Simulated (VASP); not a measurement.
# CuS (Pnma) in VASP: a series of runs

Runs on CuS. Level: r2SCAN. Tasks: single point.

All numbers are computed with VASP 6.6.1; they aren't measurements. Logs are shortened: lines on timing, memory, paths and dates and some standing lists are left out, and cuts for length are marked.

## 1. The cell of the first run

It takes space group Pnma (No. 62, orthorhombic). The conventional cell has a = 10.318 Å, b = 3.703 Å, c = 3.810 Å, α = 90.00°, β = 90.00°, γ = 90.00°. S (site symmetry m) has 5 Cu at 2.35 to 2.83 Å within 3.1 Å. Within 3.1 Å of Cu (site symmetry m) lie 5 S at 2.35 to 2.83 Å.

## 2. Single point, r2SCAN

POSCAR reads:

```
CuS
1.0
    3.8103975200      0.0000000000      0.0000000000
    0.0000000000     10.3179423000      0.0000000000
    0.0000000000      0.0000000000      3.7026925500
S Cu
4 4
Direct
    0.4810000000      0.8499000000      0.2500000000
    0.5190000000      0.1501000000      0.7500000000
    0.9810000000      0.6501000000      0.7500000000
    0.0190000000      0.3499000000      0.2500000000
    0.0765000000      0.1232000000      0.2500000000
    0.9235000000      0.8768000000      0.7500000000
    0.5765000000      0.3768000000      0.7500000000
    0.4235000000      0.6232000000      0.2500000000
```

INCAR.step1 reads:

```
PREC = Accurate ; ENCUT = 520
ISMEAR = -1 ; SIGMA = 0.1
LREAL = False ; LASPH = True
NELM = 80 ; NBANDS = 44
GGA = PE ; ALGO = Normal
EDIFF = 1E-4 ; LWAVE = True
LCHARG = False
```

INCAR.step2 reads:

```
PREC = Accurate ; ENCUT = 520
EDIFF = 1E-7 ; ISMEAR = -1
SIGMA = 0.1 ; LREAL = False
LASPH = True ; NELM = 80
ALGO = Normal ; ISIF = 2
LWAVE = False ; LCHARG = False
METAGGA = R2SCAN ; LMIXTAU = True
NBANDS = 44 ; ISTART = 1
```

KPOINTS reads:

```
regular mesh
0
Gamma
  5 2 5
```

Potentials or basis: VASP PAW PBE potentials, release 64 (S, Cu).

Launch:

```
cat potpaw_PBE.64/S/POTCAR potpaw_PBE.64/Cu/POTCAR > POTCAR
cp INCAR.step1 INCAR
mpirun -np 1 vasp_std > vasp.out
cp INCAR.step2 INCAR
mpirun -np 1 vasp_std > vasp.out
```

OUTCAR:

```text
PREC = Accurate
   ENCUT = 520
   EDIFF = 1E-7
   ISMEAR = -1
   LREAL = False
   LASPH = True
   NELM = 80
   ISIF = 2
   METAGGA = R2SCAN
   ISTART = 1

 ion  position               nearest neighbor table
   1  0.481  0.850  0.250-   8 2.35   6 2.52   6 2.52
   2  0.519  0.150  0.750-   7 2.35   5 2.52   5 2.52
   3  0.981  0.650  0.750-   6 2.35   8 2.52   8 2.52
   4  0.019  0.350  0.250-   5 2.35   7 2.52   7 2.52
   5  0.077  0.123  0.250-   4 2.35   2 2.52   2 2.52
   6  0.923  0.877  0.750-   3 2.35   1 2.52   1 2.52
   7  0.577  0.377  0.750-   2 2.35   4 2.52   4 2.52
   8  0.423  0.623  0.250-   1 2.35   3 2.52   3 2.52

  LATTYP: Found a simple orthorhombic cell.
 ALAT       =     3.7026925500
 B/A-ratio  =     1.0290882833
 C/A-ratio  =     2.7866051963

  Lattice vectors:

 A1 = (   0.0000000000,   0.0000000000,   3.7026925500)
 A2 = (   3.8103975200,   0.0000000000,   0.0000000000)
 A3 = (   0.0000000000,  10.3179423000,   0.0000000000)

Analysis of symmetry for initial positions (statically):
=====================================================================
 Subroutine PRICEL returns:
 Original cell was already a primitive cell.

 Routine SETGRP: Setting up the symmetry group for a
 simple orthorhombic supercell.

 Subroutine GETGRP returns: Found  8 space group operations
 (whereof  2 operations were pure point group operations)
 out of a pool of  8 trial point group operations.

The static configuration has the point symmetry S_2 .
 The point group associated with its full space group is D_2h.

Analysis of symmetry for dynamics (positions and initial velocities):
=====================================================================
 Subroutine PRICEL returns:
 Original cell was already a primitive cell.

 Routine SETGRP: Setting up the symmetry group for a
 simple orthorhombic supercell.

 Subroutine GETGRP returns: Found  8 space group operations
 (whereof  2 operations were pure point group operations)
 out of a pool of  8 trial point group operations.

The dynamic configuration has the point symmetry S_2 .
 The point group associated with its full space group is D_2h.

 Subroutine INISYM returns: Found  8 space group operations
 (whereof  2 operations are pure point group operations),
 and found     1 'primitive' translations

----------------------------------------------------------------------------------------

                                     Primitive cell

  volume of cell :     145.5731

  direct lattice vectors                    reciprocal lattice vectors
     3.810397520  0.000000000  0.000000000     0.262439810  0.000000000  0.000000000
     0.000000000 10.317942300  0.000000000     0.000000000  0.096918549  0.000000000
     0.000000000  0.000000000  3.702692550     0.000000000  0.000000000  0.270073733

  length of vectors
     3.810397520 10.317942300  3.702692550     0.262439810  0.096918549  0.270073733

  position of ions in fractional coordinates (direct lattice)
     0.481000000  0.849900000  0.250000000
     0.519000000  0.150100000  0.750000000
     0.981000000  0.650100000  0.750000000
     0.019000000  0.349900000  0.250000000
     0.076500000  0.123200000  0.250000000
     0.923500000  0.876800000  0.750000000
     0.576500000  0.376800000  0.750000000
     0.423500000  0.623200000  0.250000000

  ion indices of the primitive-cell ions
   primitive index   ion index
                 1           1
                 2           2
                 3           3
                 4           4
                 5           5
                 6           6
                 7           7
                 8           8

----------------------------------------------------------------------------------------

 KPOINTS: regular mesh

Automatic generation of k-mesh.
 Grid dimensions read from file:
 generate k-points for:    5    2    5

 Generating k-lattice:

  Cartesian coordinates                     Fractional coordinates (reciprocal lattice)
     0.052487962  0.000000000  0.000000000     0.200000000  0.000000000  0.000000000
     0.000000000  0.048459275  0.000000000     0.000000000  0.500000000  0.000000000
     0.000000000  0.000000000  0.054014747     0.000000000  0.000000000  0.200000000

  Length of vectors
     0.052487962  0.048459275  0.054014747

  Shift w.r.t. Gamma in fractional coordinates (k-lattice)
     0.000000000  0.000000000  0.000000000

 Subroutine IBZKPT returns following result:
 ===========================================

 Found     18 irreducible k-points:

 Following reciprocal coordinates:
            Coordinates               Weight
  0.000000  0.000000  0.000000      1.000000
  0.200000  0.000000  0.000000      2.000000
  0.400000  0.000000  0.000000      2.000000
  0.000000  0.500000  0.000000      1.000000
  0.200000  0.500000  0.000000      2.000000
  0.400000  0.500000  0.000000      2.000000
[... 10 lines left out ...]
  0.200000  0.500000  0.400000      4.000000
  0.400000  0.500000  0.400000      4.000000
   k-points           NKPTS =     18   k-points in BZ     NKDIM =     18   number of bands    NBANDS=     44
   number of dos      NEDOS =    301   number of ions     NIONS =      8
   total plane-waves  NPLWV =  62720
   dimension x,y,z NGX =    28 NGY =   80 NGZ =   28
   dimension x,y,z NGXF=    56 NGYF=  160 NGZF=   56
   ions per type =               4   4
   NGX,Y,Z   is equivalent  to a cutoff of  12.22, 12.89, 12.57 a.u.
   NGXF,Y,Z  is equivalent  to a cutoff of  24.43, 25.78, 25.14 a.u.
 SYSTEM =  unknown system
   PREC   = accura    normal or accurate (medium, high low for compatibility)
   ISTART =      1    job   : 0-new  1-cont  2-samecut
   ICHARG =      0    charge: 1-file 2-atom 10-const
   ISPIN  =      1    spin polarized calculation?
   LNONCOLLINEAR =      F non collinear calculations
   LSORBIT =      F    spin-orbit coupling
   LASPH  =      T    aspherical Exc in radial PAW
   ENCUT  =  520.0 eV  38.22 Ry    6.18 a.u.   7.08 19.18  6.88*2*pi/ulx,y,z
   NELM   =     80;   NELMIN=  2; NELMDL=  0     # of ELM steps
   EDIFF  = 0.1E-06   stopping-criterion for ELM
   LREAL  =      F    real-space projection
   EDIFFG = 0.1E-05   stopping-criterion for IOM
   NSW    =      0    number of steps for IOM
   IBRION =     -1    ionic relax: 0-MD 1-quasi-New 2-CG
   NFREE  =      0    steps in history (QN), initial steepest desc. (CG)
   ISIF   =      2    stress and relaxation
   ISYM   =      2    0-nonsym 1-usesym 2-fastsym
   POTIM  = 0.5000    time-step for ionic-motion
   TEBEG  =    0.0;   TEEND  =   0.0 temperature during run
   PSTRESS=    0.0 pullay stress
   NELECT =      68.0000    total number of electrons
   NUPDOWN=      -1.0000    fix difference up-down
   EMIN   =  10.00;   EMAX   =-10.00  energy-range for DOS
   EFERMI =   0.00;   METHOD = LEGACY
   ISMEAR =    -1;   SIGMA  =   0.10  broadening in eV -4-tet -1-fermi 0-gaus
   EFERMI_NEDOS =   21; number of points for ismear=-14 and -15
   IALGO  =     38    algorithm
   IMIX   =      4    mixing-type and parameters
     AMIX     =   0.40;   BMIX     =  1.00
     AMIX_MAG =   1.60;   BMIX_MAG =  1.00
  volume/ion in A,a.u.               =      18.20       122.80
  Fermi-wavevector in a.u.,A,eV,Ry     =   1.270235  2.400396 21.952964  1.613497
  Thomas-Fermi vector in A             =   2.403233
   LORBIT       =      0    0 simple, 1 ext, 2 COOP (PROOUT), +10 PAW based schemes
   METAGGA = R2SCAN    functional components
   LHFCALC =     F    Hartree Fock is set to
   AEXX    =    0.0000 exact exchange contribution
   IVDW    =     0    specifies the selected vdW correction
   LEPSILON=     F    determine dielectric tensor
   LRPA    =     F    only Hartree local field effects (RPA)
 non-spin polarized calculation
  energy-cutoff  :      520.00
  volume of cell :      145.57
 maximum number of plane-waves:      3940
   NGX = 15   NGY = 39   NGZ = 13

 number of electron      68.0000053 magnetization

 Free energy of the ion-electron system (eV)
  ---------------------------------------------------
  ext. energy  EPLUGINS =         0.00000000
  ---------------------------------------------------
  free energy    TOTEN  =       -73.59117975 eV

  energy without entropy =      -73.37106832  energy(sigma->0) =      -73.48112404

 E-fermi :   4.1076     XC(G=0): -10.8056

 val. band max:        4.1069017525   @ k =   0.4000   0.0000   0.2000
 cond. band min:       4.1165962584   @ k =   0.0000   0.5000   0.2000
 fundamental gap:      0.0096945059
 Fermi energy:         4.1075689094

 k-point     1 :       0.0000    0.0000    0.0000
  band No.  band energies     occupation
      1      -9.9353      2.00000
      2      -9.5697      2.00000
      3      -8.5802      2.00000
      4      -8.0727      2.00000
      5      -0.5952      2.00000
      6      -0.1644      2.00000
[... 36 lines left out ...]
     43      11.0537      0.00000
     44      12.7684      0.00000

 k-point     2 :       0.2000    0.0000    0.0000
  band No.  band energies     occupation
      1      -9.7088      2.00000
      2      -9.3508      2.00000
      3      -8.5474      2.00000
      4      -8.0835      2.00000
      5      -0.9665      2.00000
      6      -0.5260      2.00000
[... 36 lines left out ...]
     43      11.4492      0.00000
     44      11.7982      0.00000

 k-point     3 :       0.4000    0.0000    0.0000
  band No.  band energies     occupation
      1      -9.1543      2.00000
      2      -8.8073      2.00000
      3      -8.6613      2.00000
      4      -8.2829      2.00000
      5      -1.6956      2.00000
      6      -1.1770      2.00000
[... 36 lines left out ...]
     43      11.2816      0.00000
     44      11.5322      0.00000

 k-point     4 :       0.0000    0.5000    0.0000
  band No.  band energies     occupation
      1      -9.7829      2.00000
      2      -9.7829      2.00000
      3      -8.2970      2.00000
      4      -8.2970      2.00000
      5      -0.4586      2.00000
      6      -0.4586      2.00000
[... 600 lines left out ...]
     43      11.3092      0.00000
     44      11.3095      0.00000

 k-point    17 :       0.2000    0.5000    0.4000
  band No.  band energies     occupation
      1      -8.8089      2.00000
      2      -8.8089      2.00000
      3      -8.3548      2.00000
      4      -8.3548      2.00000
      5      -0.9548      2.00000
      6      -0.9548      2.00000
[... 36 lines left out ...]
     43      11.6841      0.00000
     44      11.6841      0.00000

 k-point    18 :       0.4000    0.5000    0.4000
  band No.  band energies     occupation
      1      -8.5308      2.00000
      2      -8.5308      2.00000
      3      -8.3167      2.00000
      4      -8.3167      2.00000
      5      -0.7929      2.00000
      6      -0.7929      2.00000
[... 36 lines left out ...]
     43      11.8596      0.00000
     44      11.8596      0.00000

------------------------ aborting loop because EDIFF is reached ----------------------------------------

  FORCE on cell =-STRESS in cart. coord.  units (eV):
  Direction    XX          YY          ZZ          XY          YZ          ZX
  --------------------------------------------------------------------------------------
  -------------------------------------------------------------------------------------
  Total      -13.8988715     -7.5320853    -11.9326378      0.0000000      0.0000000      0.0000000
  in kB     -152.9709945    -82.8981391   -131.3306239      0.0000000      0.0000000      0.0000000
  external PRESSURE =    -122.3999192 kB  Pullay stress =       0.0000000 kB

 VOLUME and BASIS-vectors are now :
 -----------------------------------------------------------------------------
  energy-cutoff  :      520.00
  volume of cell :      145.57
      direct lattice vectors                 reciprocal lattice vectors
     3.810397520  0.000000000  0.000000000     0.262439810  0.000000000  0.000000000
     0.000000000 10.317942300  0.000000000     0.000000000  0.096918549  0.000000000
     0.000000000  0.000000000  3.702692550     0.000000000  0.000000000  0.270073733

 POSITION                                       TOTAL-FORCE (eV/Angst)
 -----------------------------------------------------------------------------------
      1.83280      8.76922      0.92567         0.041888      0.549542     -0.000000
      1.97760      1.54872      2.77702        -0.041888     -0.549542     -0.000000
      3.73800      6.70769      2.77702         0.041888     -0.549542     -0.000000
      0.07240      3.61025      0.92567        -0.041888      0.549542     -0.000000
      0.29150      1.27117      0.92567         0.223034      0.502113      0.000000
      3.51890      9.04677      2.77702        -0.223034     -0.502113      0.000000
      2.19669      3.88780      2.77702         0.223034     -0.502113     -0.000000
      1.61370      6.43014      0.92567        -0.223034      0.502113      0.000000
 -----------------------------------------------------------------------------------
    total drift:                                0.000000     -0.000000     -0.000000

  FREE ENERGIE OF THE ION-ELECTRON SYSTEM (eV)
  ---------------------------------------------------
  free  energy   TOTEN  =       -73.5911797532 eV

  energy  without entropy=      -73.3710683197  energy(sigma->0) =      -73.48112404
```

Run time: 6.4 min. Hardware: 1 thread of Intel Xeon Platinum 8259CL at 2.50GHz (Skylake/Cascade Lake), shared host; peak memory 0.3 GiB.

Results:

| Property | Result |
| --- | --- |
| Free energy | -73.5912 eV |
| Pressure | -12.2 GPa |
| Largest force | 0.551 eV/Å |
| Band gap on the k mesh | zero (band 34 reaches 4.66 eV, above the bottom of band 35 at 3.37 eV) |

Forces on the atoms (eV/Å):
```
S    0.042  0.550  0.000
S   -0.042 -0.550  0.000
S    0.042 -0.550  0.000
S   -0.042  0.550  0.000
Cu   0.223  0.502  0.000
Cu  -0.223 -0.502  0.000
Cu   0.223 -0.502  0.000
Cu  -0.223  0.502  0.000
```

Stress tensor (GPa, compression positive):
```
-15.30   0.00   0.00
  0.00  -8.29   0.00
  0.00   0.00 -13.13
```

Levels at points of the mesh, in eV from the Fermi level:
```csv
k point,band 31,band 32,band 33,band 34,band 35,band 36,band 37,band 38
"(0.00, 0.00, 0.00)",-1.12,-1.05,-0.80,-0.67,-0.48,-0.26,1.39,3.33
"(0.00, 0.50, 0.00)",-1.14,-1.14,-0.55,-0.55,-0.42,-0.42,2.33,2.33
```

Caveat: the PAW data sets were made with another functional, which shifts forces and pressure a little.

## 3. Single point, r2SCAN

POSCAR is that of step 2.

INCAR.step1 reads:

```
PREC = Accurate ; ENCUT = 520
ISMEAR = -1 ; SIGMA = 0.1
LREAL = F ; LASPH = T
NELM = 60 ; NBANDS = 44
GGA = PE ; ALGO = Normal
EDIFF = 1E-4 ; LWAVE = T
LCHARG = F
```

INCAR.step2 reads:

```
PREC = Accurate ; ENCUT = 520
EDIFF = 1E-6 ; ISMEAR = -1
SIGMA = 0.1 ; LREAL = F
LASPH = T ; NELM = 60
ALGO = Normal ; ISIF = 2
LWAVE = F ; LCHARG = T
METAGGA = R2SCAN ; LMIXTAU = T
LELF = T ; LVHAR = T
NBANDS = 44 ; ISTART = 1
```

KPOINTS reads:

```
Automatic mesh
0
Gamma
  5 2 5
  0.5 0.5 0.5
```

Potentials or basis: VASP PAW PBE potentials, release 64 (S, Cu).

Launch:

```
cat potpaw_PBE.64/S/POTCAR potpaw_PBE.64/Cu/POTCAR > POTCAR
cp INCAR.step1 INCAR
mpirun -np 1 vasp_std > vasp.out
cp INCAR.step2 INCAR
mpirun -np 1 vasp_std > vasp.out
```

Run time: 3.3 min. Hardware: 1 thread of Intel Xeon Platinum 8259CL at 2.50GHz (Skylake/Cascade Lake), shared host; peak memory 0.27 GiB.

The run converged. Its results:

| Property | Result |
| --- | --- |
| Free energy | -73.4928 eV |
| Pressure | -12.0 GPa |
| Largest force | 0.550 eV/Å |
| Band gap on the k mesh | zero (band 34 reaches 4.20 eV, above the bottom of band 35 at 3.05 eV) |

Forces in eV/Å, atoms in the order of the input:
```
S    0.042  0.521  0.000
S   -0.042 -0.521  0.000
S    0.042 -0.521  0.000
S   -0.042  0.521  0.000
Cu   0.222  0.503  0.000
Cu  -0.222 -0.503  0.000
Cu   0.222 -0.503  0.000
Cu  -0.222  0.503  0.000
```

Stress tensor (GPa, compression positive):
```
-14.87   0.00   0.00
  0.00  -8.56   0.00
  0.00   0.00 -12.46
```

Levels at points of the mesh, in eV from the Fermi level:
```
           k point  band 32  band 33  band 34  band 35  band 36  band 37
(0.10, 0.25, 0.10)    -0.73    -0.66    -0.43    -0.24     0.07     2.45
```

Caveat: the PAW data sets were made with another functional, which shifts forces and pressure a little.
